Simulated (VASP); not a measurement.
InSb (zinc blende) is relaxed at rising pressure, each step from the one before. Symmetry mostly holds the structure type, and other phases were not tried. The k-mesh and the smearing change along the series, which can leave a small step in it.

Consider the following.

```xyz
2
Lattice="0.0000 3.3164 3.3164 3.3164 0.0000 3.3164 3.3164 3.3164 0.0000" Properties=species:S:1:pos:R:3 pbc="T T T"
In     0.0000     0.0000     0.0000
Sb     1.6582     1.6582     1.6582
```

Level of theory: PBE GGA, VASP's PBE PAW potentials (set 64) (plane waves; VASP 6.6.1). Numerical set-up: 500 eV cut-off, Γ-centred meshes as listed, first-order Methfessel-Paxton smearing of 0.10 eV at 0 and 5 GPa and Gaussian smearing of 0.05 eV from 10 GPa up, potentials In_d Sb.

| P (GPa) | V (Å³/atom) | H − H(0) (eV/atom) | space group | k-mesh |
|---|---|---|---|---|
| 0 | 36.48 | 0.000 | F-43m | 10×10×10 |
| 5 | 32.86 | 1.077 | F-43m | 10×10×10 |
| 10 | 30.60 | 2.069 | F-43m | 7×7×7 |
| 20 | 27.63 | 3.876 | F-43m | 8×8×8 |
| 30 | ___ | ___ | F-43m | 8×8×8 |
| 45 | ___ | ___ | F-43m | 8×8×8 |

Question: Fill in the missing entries.

Answer: 
- 30, V (Å³/atom): 25.68
- 30, H − H(0) (eV/atom): 5.536
- 45, V (Å³/atom): 23.64
- 45, H − H(0) (eV/atom): 7.840

Pressures at which the relaxation failed are left out.

The compound is InSb in the zinc blende structure.
